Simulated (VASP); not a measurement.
# A VASP study of FePt (Tetraferroplatinum) (LDA): structure first, properties next, part 4 of 6

Aim: relax FePt (Tetraferroplatinum) with LDA, compute its properties on that cell and hold them against experiment. The start is a cell from a database of measured crystal structures.

VASP 6.6.1, plane waves and PAW; the level of theory is named at each step.

Still holding for the runs below: The magnetic order is the lowest of the few collinear ones that converged above; longer or canted patterns were not tried. The cell is doubled for it, so bands and modes from the zone boundary of the chemical cell fold onto Γ and the labels are those of the larger cell. The k-mesh is coarse for a metal.

So far. Step 7 (Relaxing cell and atoms (LDA)): It ends with forces that vanish by symmetry and a pressure of -0.05 GPa. Step 8 (Second relaxation): It ends with forces that vanish by symmetry and a pressure of 0.01 GPa. The volume moved by only 0.04 %, so the volume is settled.

## Step 9: Density, ELF and potential (LDA)

Level of this step: LDA, spin-polarised from an antiferromagnetic start; plane waves and PAW (Fe, Pt) (VASP).

A single point on the relaxed cell gives a clean self-consistent state, with density, ELF and potential written out.

Input file INCAR:

```
SYSTEM = FePt
PREC = Accurate
ENCUT = 400
EDIFF = 1E-06
NELM = 100
ISMEAR = 1
SIGMA = 0.2
LREAL = .FALSE.
ALGO = Normal
GGA = CA
NBANDS = 26
ISPIN = 2
MAGMOM = 2.77 -2.77 0 0
LASPH = .TRUE.
LMAXMIX = 4
LORBIT = 11
LWAVE = .FALSE.
LCHARG = .TRUE.
ISIF = 2
LELF = .TRUE.
LVHAR = .TRUE.
```

Input file POSCAR:

```
FePt
1.0
    2.6780865979      0.0000000000      0.0000000000
    0.0000000000      2.6780865979      0.0000000000
    0.0000000000      0.0000000000      7.1823997067
Fe Pt
2 2
Direct
    0.0000000000      0.0000000000      0.0000000000
    0.0000000000      0.0000000000      0.5000000000
    0.5000000000      0.5000000000      0.2500000000
    0.5000000000      0.5000000000      0.7500000000
```

Input file KPOINTS:

```
Automatic mesh
0
Gamma
8 8 3
0 0 0
```

PAW data sets: Fe and Pt (LDA family, release 64).

Started as:

```sh
$ mpirun -np 4 vasp_std
```

What it wrote:

```text
[banner, memory and clock lines left out]
running    4 mpi-ranks, on    1 nodes
 distrk:  each k-point on    4 cores,    1 groups
 distr:  one band on    1 cores,    4 groups

 POSCAR found type information on POSCAR FePt
 POSCAR found :  2 types and       4 ions
 LDA part: xc-table for (Slater(with rela. corr.)+CA(PZ))
 , standard interpolation
|                                                                             |
|           W    W    AA    RRRRR   N    N  II  N    N   GGGG   !!!           |
|           W    W   A  A   R    R  NN   N  II  NN   N  G    G  !!!           |
|           W    W  A    A  R    R  N N  N  II  N N  N  G       !!!           |
|           W WW W  AAAAAA  RRRRR   N  N N  II  N  N N  G  GGG   !            |
|           WW  WW  A    A  R   R   N   NN  II  N   NN  G    G                |
|           W    W  A    A  R    R  N    N  II  N    N   GGGG   !!!           |
|                                                                             |
|     The number of bands has been changed from the values supplied in        |
|     The orbitals not found in the WAVECAR file will be initialized with     |
|     random numbers, which is usually adequate. For correlated               |
|     calculations, however, you should redo the groundstate calculation.     |
|     I found NBANDS = 26. Now, NBANDS = 28.                                  |
|                                                                             |

 POSCAR, INCAR and KPOINTS ok, starting setup
 FFT: planning ... GRIDC
 FFT: planning ... GRID_SOFT
 FFT: planning ... GRID
 WAVECAR not read
 entering main loop
       N       E                     dE             d eps       ncg     rms          rms(c)
DAV:   1     0.243012933198E+03    0.24301E+03   -0.13946E+04  3456   0.125E+03
DAV:   2    -0.205419049026E+02   -0.26355E+03   -0.24311E+03  3456   0.302E+02
DAV:   3    -0.370443101319E+02   -0.16502E+02   -0.15376E+02  3948   0.917E+01
DAV:   4    -0.373834190039E+02   -0.33911E+00   -0.33787E+00  3872   0.131E+01
DAV:   5    -0.373939130755E+02   -0.10494E-01   -0.10493E-01  4092   0.219E+00    0.253E+01
DAV:   6    -0.377458116819E+02   -0.35190E+00   -0.21536E+01  4064   0.845E+01    0.253E+01
DAV:   7    -0.354943459349E+02    0.22515E+01   -0.31897E+01  4496   0.105E+02    0.170E+01
DAV:   8    -0.344155399455E+02    0.10788E+01   -0.14813E+00  4924   0.178E+01    0.724E+00
DAV:   9    -0.340967172088E+02    0.31882E+00   -0.72762E-01  5060   0.156E+01    0.255E+00
DAV:  10    -0.341067830849E+02   -0.10066E-01   -0.54548E-02  4444   0.193E+00    0.166E+00
DAV:  11    -0.341109114979E+02   -0.41284E-02   -0.27937E-02  5032   0.380E+00    0.555E-01
DAV:  12    -0.341119683810E+02   -0.10569E-02   -0.11281E-02  5224   0.155E+00    0.620E-01
DAV:  13    -0.341106221278E+02    0.13463E-02   -0.23287E-03  4932   0.129E+00    0.200E-01
DAV:  14    -0.341107631839E+02   -0.14106E-03   -0.83688E-04  4952   0.358E-01    0.410E-02
DAV:  15    -0.341107745908E+02   -0.11407E-04   -0.26293E-05  4688   0.761E-02    0.169E-02
DAV:  16    -0.341107725709E+02    0.20199E-05   -0.41932E-06  2800   0.320E-02    0.109E-02
DAV:  17    -0.341107727196E+02   -0.14873E-06   -0.12078E-06  1892   0.122E-02
   1 F= -.34110773E+02 E0= -.34110393E+02  d E =-.114044E-02  mag=    -0.0000
```

It took 26 s on 4 MPI ranks of Intel Xeon Platinum 8375C at 2.90GHz (Ice Lake), shared host; peak memory 0.47 GiB.

OUTCAR, selected parts (step 9):

```text
   k-points           NKPTS =     30   k-points in BZ     NKDIM =     30   number of bands    NBANDS=     28

   NELECT =      36.0000    total number of electrons

 E-fermi :   9.5810

 spin component 1
 k-point     1 :       0.0000    0.0000    0.0000
  band No.  band energies     occupation
    ...
     15       8.3014      1.00000
     16       8.3014      1.00000
     17       8.3131      1.00000
     18       8.6700      1.00000
     19       8.8915      1.00001
     20       9.6952      0.09359
     21      10.7015     -0.00000
     22      10.7015     -0.00000
     23      10.8086     -0.00000
     24      12.2725     -0.00000
    ...

 k-point     2 :       0.1250    0.0000    0.0000
  band No.  band energies     occupation
    ...
     15       8.0901      1.00000
     16       8.2133      1.00000
     17       8.5674      1.00000
     18       8.7089      1.00000
     19       8.9388      1.00003
     20       9.8367     -0.03505
     21       9.8879     -0.02610
     22      10.6819     -0.00000
     23      10.6826     -0.00000
     24      13.9484      0.00000
    ...

  Total       -0.0088778     -0.0088778      0.0040500      0.0000000      0.0000000      0.0000000
  in kB       -0.2761210     -0.2761210      0.1259635      0.0000000      0.0000000      0.0000000
  external PRESSURE =      -0.1420928 kB  Pullay stress =       0.0000000 kB

 POSITION                                       TOTAL-FORCE (eV/Angst)
 -----------------------------------------------------------------------------------
      0.00000      0.00000      0.00000         0.000000      0.000000      0.000000
      0.00000      0.00000      3.59120         0.000000      0.000000     -0.000000
      1.33904      1.33904      1.79560         0.000000     -0.000000      0.000000
      1.33904      1.33904      5.38680         0.000000     -0.000000      0.000000
 -----------------------------------------------------------------------------------
    total drift:                                0.000000      0.000000      0.000000

  FREE ENERGIE OF THE ION-ELECTRON SYSTEM (eV)
  ---------------------------------------------------
  free  energy   TOTEN  =       -34.1107727196 eV

  energy  without entropy=      -34.1096322794  energy(sigma->0) =      -34.11039257

 magnetization (x)
# of ion       s       p       d       tot
------------------------------------------
    1        0.011   0.004   2.577   2.592
    2       -0.011  -0.004  -2.577  -2.592
    3        0.000   0.000   0.000   0.000
    4        0.000   0.000   0.000   0.000
--------------------------------------------------
tot          0.000   0.000   0.000   0.000

[... 5 parts as in an earlier step ...]

[... 11 further parts left out ...]
```

With spin, VASP writes an ELF for each channel.

Numbers from this step:

| Quantity | Value |
| --- | --- |
| bands | 28 |
| pressure | -0.01421 GPa |

Valence electrons inside each PAW sphere by angular momentum. Sphere charges, by row:

| atom | s (e) | p (e) | d (e) | tot (e) |
| --- | --- | --- | --- | --- |
| Fe1 | 0.442 | 0.512 | 6.227 | 7.181 |
| Fe2 | 0.442 | 0.512 | 6.227 | 7.181 |
| Pt3 | 0.755 | 0.746 | 8.065 | 9.566 |
| Pt4 | 0.755 | 0.746 | 8.065 | 9.566 |

Spin density in the ac plane at fractional y = 0.000, with atoms of Fe within 0.2 Å of it.

Values in e/Å³, 24 rows by 14 columns, each cell a mean:
```
 3.1  2.6  1.6  0.7  0.2  0.1  0.0  0.0  0.0  0.1  0.2  0.7  1.6  2.6
 1.4  1.2  0.7  0.3  0.1  0.0  0.0  0.0  0.0  0.0  0.1  0.3  0.7  1.2
 0.2  0.2  0.1  0.1  0.0  0.0  0.0  0.0  0.0  0.0  0.0  0.1  0.1  0.2
 0.0  0.0  0.0  0.0  0.0  0.0  0.0  0.0  0.0  0.0  0.0  0.0  0.0  0.0
 0.0  0.0  0.0  0.0  0.0  0.0  0.0  0.0  0.0  0.0  0.0  0.0  0.0  0.0
 0.0  0.0  0.0  0.0  0.0  0.0  0.0  0.0  0.0  0.0  0.0  0.0  0.0  0.0
 0.0  0.0  0.0  0.0  0.0  0.0  0.0  0.0  0.0  0.0  0.0  0.0  0.0  0.0
 0.0  0.0  0.0  0.0  0.0  0.0  0.0  0.0  0.0  0.0  0.0  0.0  0.0  0.0
-0.2 -0.1 -0.1  0.0  0.0  0.0  0.0  0.0  0.0  0.0  0.0  0.0 -0.1 -0.1
-0.8 -0.7 -0.4 -0.1 -0.1  0.0  0.0  0.0  0.0  0.0 -0.1 -0.1 -0.4 -0.7
-2.7 -2.3 -1.4 -0.6 -0.2  0.0  0.0  0.0  0.0  0.0 -0.2 -0.6 -1.4 -2.3
-3.9 -3.4 -2.1 -0.9 -0.3 -0.1  0.0  0.0  0.0 -0.1 -0.3 -0.9 -2.1 -3.4
-3.1 -2.6 -1.6 -0.7 -0.2 -0.1  0.0  0.0  0.0 -0.1 -0.2 -0.7 -1.6 -2.6
-1.4 -1.2 -0.7 -0.3 -0.1  0.0  0.0  0.0  0.0  0.0 -0.1 -0.3 -0.7 -1.2
-0.2 -0.2 -0.1 -0.1  0.0  0.0  0.0  0.0  0.0  0.0  0.0 -0.1 -0.1 -0.2
 0.0  0.0  0.0  0.0  0.0  0.0  0.0  0.0  0.0  0.0  0.0  0.0  0.0  0.0
 0.0  0.0  0.0  0.0  0.0  0.0  0.0  0.0  0.0  0.0  0.0  0.0  0.0  0.0
 0.0  0.0  0.0  0.0  0.0  0.0  0.0  0.0  0.0  0.0  0.0  0.0  0.0  0.0
 0.0  0.0  0.0  0.0  0.0  0.0  0.0  0.0  0.0  0.0  0.0  0.0  0.0  0.0
 0.0  0.0  0.0  0.0  0.0  0.0  0.0  0.0  0.0  0.0  0.0  0.0  0.0  0.0
 0.2  0.1  0.1  0.0  0.0  0.0  0.0  0.0  0.0  0.0  0.0  0.0  0.1  0.1
 0.8  0.7  0.4  0.1  0.1  0.0  0.0  0.0  0.0  0.0  0.1  0.1  0.4  0.7
 2.7  2.3  1.4  0.6  0.2  0.0  0.0  0.0  0.0  0.0  0.2  0.6  1.4  2.3
 3.9  3.4  2.1  0.9  0.3  0.1  0.0  0.0  0.0  0.1  0.3  0.9  2.1  3.4
```
Columns run along a (2.7 Å), rows up along c (7.2 Å). Atoms in or near the plane, at fractional coordinates: Fe at (0.00, 0.00), Fe at (0.00, 0.50).

ELF of up spins in the ac plane at fractional y = 0.000, with atoms of Fe within 0.2 Å of it. It is the smooth field of the valence electrons, not physical close to the nuclei.

Values, 24 rows by 14 columns, each cell a mean:
```
0.00 0.00 0.02 0.08 0.17 0.20 0.24 0.28 0.24 0.20 0.17 0.08 0.02 0.00
0.04 0.05 0.08 0.14 0.19 0.21 0.27 0.31 0.27 0.21 0.19 0.14 0.08 0.05
0.13 0.14 0.16 0.19 0.23 0.28 0.32 0.33 0.32 0.28 0.23 0.19 0.16 0.14
0.15 0.16 0.19 0.24 0.29 0.32 0.33 0.33 0.33 0.32 0.29 0.24 0.19 0.16
0.18 0.19 0.23 0.27 0.30 0.32 0.33 0.34 0.33 0.32 0.30 0.27 0.23 0.19
0.17 0.19 0.22 0.26 0.30 0.32 0.34 0.35 0.34 0.32 0.30 0.26 0.22 0.19
0.18 0.19 0.22 0.27 0.30 0.32 0.34 0.34 0.34 0.32 0.30 0.27 0.22 0.19
0.16 0.17 0.21 0.26 0.30 0.32 0.33 0.33 0.33 0.32 0.30 0.26 0.21 0.17
0.14 0.15 0.16 0.20 0.25 0.30 0.33 0.33 0.33 0.30 0.25 0.20 0.16 0.15
0.08 0.09 0.12 0.17 0.20 0.23 0.29 0.32 0.29 0.23 0.20 0.17 0.12 0.09
0.00 0.01 0.03 0.09 0.18 0.20 0.24 0.29 0.24 0.20 0.18 0.09 0.03 0.01
0.01 0.00 0.01 0.06 0.16 0.21 0.23 0.28 0.23 0.21 0.16 0.06 0.01 0.00
0.00 0.00 0.02 0.08 0.17 0.20 0.24 0.28 0.24 0.20 0.17 0.08 0.02 0.00
0.04 0.05 0.08 0.14 0.19 0.21 0.27 0.31 0.27 0.21 0.19 0.14 0.08 0.05
0.13 0.14 0.16 0.19 0.23 0.28 0.32 0.33 0.32 0.28 0.23 0.19 0.16 0.14
0.15 0.16 0.19 0.24 0.29 0.32 0.33 0.33 0.33 0.32 0.29 0.24 0.19 0.16
0.18 0.19 0.23 0.27 0.30 0.32 0.33 0.34 0.33 0.32 0.30 0.27 0.23 0.19
0.17 0.19 0.22 0.26 0.30 0.32 0.34 0.35 0.34 0.32 0.30 0.26 0.22 0.19
0.18 0.19 0.22 0.27 0.30 0.32 0.34 0.34 0.34 0.32 0.30 0.27 0.22 0.19
0.16 0.17 0.21 0.26 0.30 0.32 0.33 0.33 0.33 0.32 0.30 0.26 0.21 0.17
0.14 0.15 0.16 0.20 0.25 0.30 0.33 0.33 0.33 0.30 0.25 0.20 0.16 0.15
0.08 0.09 0.12 0.17 0.20 0.23 0.29 0.32 0.29 0.23 0.20 0.17 0.12 0.09
0.00 0.01 0.03 0.09 0.18 0.20 0.24 0.29 0.24 0.20 0.18 0.09 0.03 0.01
0.01 0.00 0.01 0.06 0.16 0.21 0.23 0.28 0.23 0.21 0.16 0.06 0.01 0.00
```
Columns run along a (2.7 Å), rows up along c (7.2 Å). Atoms in or near the plane, at fractional coordinates: Fe at (0.00, 0.00), Fe at (0.00, 0.50).

Valence density in the ac plane at fractional y = 0.000, with atoms of Fe within 0.2 Å of it. It is the smooth field of the valence electrons, not physical close to the nuclei.

Ten even steps from '_' (0.2 e/Å³) to '@' (8.1 e/Å³), each cell a mean:
```
##**==..______________..==**
--::..__________________..::
____________________________
____________________________
____________________________
____________________________
____________________________
____________________________
____________________________
....______________________..
**++--..______________..--++
@@%%++::______________::++%%
##**==..______________..==**
--::..__________________..::
____________________________
____________________________
____________________________
____________________________
____________________________
____________________________
____________________________
....______________________..
**++--..______________..--++
@@%%++::______________::++%%
```
Columns run along a (2.7 Å), rows up along c (7.2 Å). Atoms in or near the plane, at fractional coordinates: Fe at (0.00, 0.00), Fe at (0.00, 0.50).

In this run the pressure is -0.01 GPa, small enough to go on.

[end of part 4 of 6]

[Lines on the potential files, build, host, timing and source positions are cut from VASP's logs without a mark.]

[Logs are printed without paths, hosts, clocks, repeated set-up lines and the standing remarks that a program may print on its own settings, such as how far it seeks lower states.]

[Hosts, paths, dates, database ids (printed as entryN), source tags and the programs' standing remarks are cut or masked in the printed files.]

[A measured line is paired with the nearest computed mode of its activity, which favours agreement.]

[In band tables of VASP the shares of atoms and orbitals are scaled to a sum of 1 inside the atoms' spheres.]
